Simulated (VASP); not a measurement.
These are PBEsol GGA, VASP's PBE PAW potentials (set 64) (plane waves; VASP) values and carry that method's errors.

The input files of a VASP run:

File POSCAR:
```
VN
1.0
  0.0000000000   2.0356616965   2.0356616965
  2.0356616965   0.0000000000   2.0356616965
  2.0356616965   2.0356616965   0.0000000000
V N
1 1
Direct
  0.0000000000   0.0000000000   0.0000000000
  0.5000000000   0.5000000000   0.5000000000
```

**KPOINTS**
```
Automatic
0
gamma
  14 14 14
0 0 0
```

### INCAR
```
SYSTEM  =  VN
PREC  =  Accurate; ENCUT  =  600; LREAL  =  .FALSE.
LASPH  =  .TRUE.
EDIFF  =  1E-7; NELM  =  100; ALGO  =  Normal
LMAXMIX  =  4
ISMEAR  =  1; SIGMA  =  0.1
GGA  =  PS
IBRION  =  2; NSW  =  40; ISIF  =  3
EDIFFG  =  -0.01; PSTRESS  =  10
LWAVE  =  .FALSE.; LCHARG  =  .FALSE.
```

POTCAR, in this order: V_sv N (PBE.64 set). Program: vasp_std.

The run wrote:

OUTCAR:
```
 ion  position               nearest neighbor table
   1  0.000  0.000  0.000-   2 2.04   2 2.04   2 2.04   2 2.04   2 2.04   2 2.04
   2  0.500  0.500  0.500-   1 2.04   1 2.04   1 2.04   1 2.04   1 2.04   1 2.04
  LATTYP: Found a face centered cubic cell.
 ALAT       =     4.0713233930
 Subroutine PRICEL returns:
 Original cell was already a primitive cell.
 Subroutine GETGRP returns: Found 48 space group operations
The static configuration has the point symmetry O_h .
The dynamic configuration has the point symmetry O_h .
 Subroutine INISYM returns: Found 48 space group operations
 Subroutine IBZKPT returns following result:
 Found    104 irreducible k-points:

 Following reciprocal coordinates:
            Coordinates               Weight
  0.000000  0.000000  0.000000      1.000000
  0.071429  0.000000  0.000000      8.000000
  0.142857  0.000000  0.000000      8.000000
  0.214286  0.000000  0.000000      8.000000
  0.285714  0.000000  0.000000      8.000000
  0.357143  0.000000  0.000000      8.000000
  0.428571  0.000000  0.000000      8.000000
  0.500000  0.000000  0.000000      4.000000
  0.071429  0.071429  0.000000      6.000000
  0.142857  0.071429  0.000000     24.000000
  0.214286  0.071429  0.000000     24.000000
  0.285714  0.071429  0.000000     24.000000
  0.357143  0.071429  0.000000     24.000000
  0.428571  0.071429  0.000000     24.000000
  0.500000  0.071429  0.000000     24.000000
 -0.428571  0.071429  0.000000     24.000000
 -0.357143  0.071429  0.000000     24.000000
 -0.285714  0.071429  0.000000     24.000000
 -0.214286  0.071429  0.000000     24.000000
 -0.142857  0.071429  0.000000     24.000000
 -0.071429  0.071429  0.000000     12.000000
  0.142857  0.142857  0.000000      6.000000
  0.214286  0.142857  0.000000     24.000000
  0.285714  0.142857  0.000000     24.000000
  0.357143  0.142857  0.000000     24.000000
  0.428571  0.142857  0.000000     24.000000
  0.500000  0.142857  0.000000     24.000000
 -0.428571  0.142857  0.000000     24.000000
 -0.357143  0.142857  0.000000     24.000000
 -0.285714  0.142857  0.000000     24.000000
 -0.214286  0.142857  0.000000     24.000000
 -0.142857  0.142857  0.000000     12.000000
  0.214286  0.214286  0.000000      6.000000
  0.285714  0.214286  0.000000     24.000000
  0.357143  0.214286  0.000000     24.000000
  0.428571  0.214286  0.000000     24.000000
  0.500000  0.214286  0.000000     24.000000
 -0.428571  0.214286  0.000000     24.000000
 -0.357143  0.214286  0.000000     24.000000
 -0.285714  0.214286  0.000000     24.000000
   k-points           NKPTS =    104   k-points in BZ     NKDIM =    104   number of bands    NBANDS=     13
   number of dos      NEDOS =    301   number of ions     NIONS =      2
   total plane-waves  NPLWV =  13824
   dimension x,y,z NGX =    24 NGY =   24 NGZ =   24
   dimension x,y,z NGXF=    48 NGYF=   48 NGZF=   48
   ions per type =               1   1
   PREC   = accura    normal or accurate (medium, high low for compatibility)
   ISTART =      0    job   : 0-new  1-cont  2-samecut
   ICHARG =      2    charge: 1-file 2-atom 10-const
   ISPIN  =      1    spin polarized calculation?
   LNONCOLLINEAR =      F non collinear calculations
   LSORBIT =      F    spin-orbit coupling
   INIWAV =      1    electr: 0-lowe 1-rand  2-diag
   ENCUT  =  600.0 eV  44.10 Ry    6.64 a.u.   5.75  5.75  5.75*2*pi/ulx,y,z
   NELM   =    100;   NELMIN=  2; NELMDL= -5     # of ELM steps
   EDIFF  = 0.1E-06   stopping-criterion for ELM
   LREAL  =      F    real-space projection
   NLSPLINE    = F    spline interpolate recip. space projectors
   LMAXMIX     =    4 max onsite mixed and CHGCAR
...
```

**OSZICAR**
```
       N       E                     dE             d eps       ncg     rms          rms(c)
DAV:   1     0.160291067200E+03    0.16029E+03   -0.10913E+04  2704   0.175E+03
DAV:   2    -0.173801554941E+02   -0.17767E+03   -0.17231E+03  2904   0.456E+02
DAV:   3    -0.256230509165E+02   -0.82429E+01   -0.80926E+01  3001   0.101E+02
DAV:   4    -0.257471440455E+02   -0.12409E+00   -0.12404E+00  3107   0.115E+01
DAV:   5    -0.257486062497E+02   -0.14622E-02   -0.14621E-02  2995   0.116E+00    0.331E+01
DAV:   6    -0.215725933103E+02    0.41760E+01   -0.30783E+01  3463   0.744E+01    0.935E+00
DAV:   7    -0.207025059621E+02    0.87009E+00   -0.72851E+00  3145   0.355E+01    0.106E+01
DAV:   8    -0.206165619954E+02    0.85944E-01   -0.10148E+00  2873   0.157E+01    0.265E+00
DAV:   9    -0.205608885874E+02    0.55673E-01   -0.14739E-01  3043   0.610E+00    0.368E-01
DAV:  10    -0.205607192810E+02    0.16931E-03   -0.81899E-03  2809   0.111E+00    0.298E-01
DAV:  11    -0.205604832269E+02    0.23605E-03   -0.60980E-04  2789   0.365E-01    0.408E-02
DAV:  12    -0.205604860195E+02   -0.27926E-05   -0.27908E-05  2764   0.564E-02    0.363E-02
DAV:  13    -0.205604834565E+02    0.25630E-05   -0.70838E-06  2814   0.339E-02    0.368E-03
DAV:  14    -0.205604834274E+02    0.29008E-07   -0.14366E-07  1877   0.454E-03
   1 F= -.20455182E+02 E0= -.20455236E+02  d E =-.204552E+02
```

OUTCAR:
```
------------------------ aborting loop because EDIFF is reached ----------------------------------------
  FORCE on cell =-STRESS in cart. coord.  units (eV):
  Direction    XX          YY          ZZ          XY          YZ          ZX
  --------------------------------------------------------------------------------------
  Total        0.1046123      0.1046123      0.1046123      0.0000000      0.0000000      0.0000000
  in kB        9.9345134      9.9345134      9.9345134      0.0000000      0.0000000      0.0000000
  external PRESSURE =      -0.0654866 kB  Pullay stress =      10.0000000 kB
  volume of cell :       16.87
      direct lattice vectors                 reciprocal lattice vectors
     0.000000000  2.035661697  2.035661697    -0.245620380  0.245620380  0.245620380
     2.035661697  0.000000000  2.035661697     0.245620380 -0.245620380  0.245620380
     2.035661697  2.035661697  0.000000000     0.245620380  0.245620380 -0.245620380
  FREE ENERGIE OF THE ION-ELECTRON SYSTEM (eV)
  ---------------------------------------------------
  free  energy   TOTEN  =       -20.5604834274 eV

  energy  without entropy=      -20.5606476615  energy(sigma->0) =      -20.56053817
  enthalpy is  TOTEN    =       -20.4551815224 eV   P V=        0.1053019050

 reached required accuracy - stopping structural energy minimisation
```
(Selected blocks of OUTCAR.)

The compound is VN in the rock salt structure, which distorts at low temperature. It was relaxed first under an external pressure of 1 GPa. The run is not spin-polarised, so no magnetic state was tried. VASP warned that the highest band is occupied, so more bands are needed.
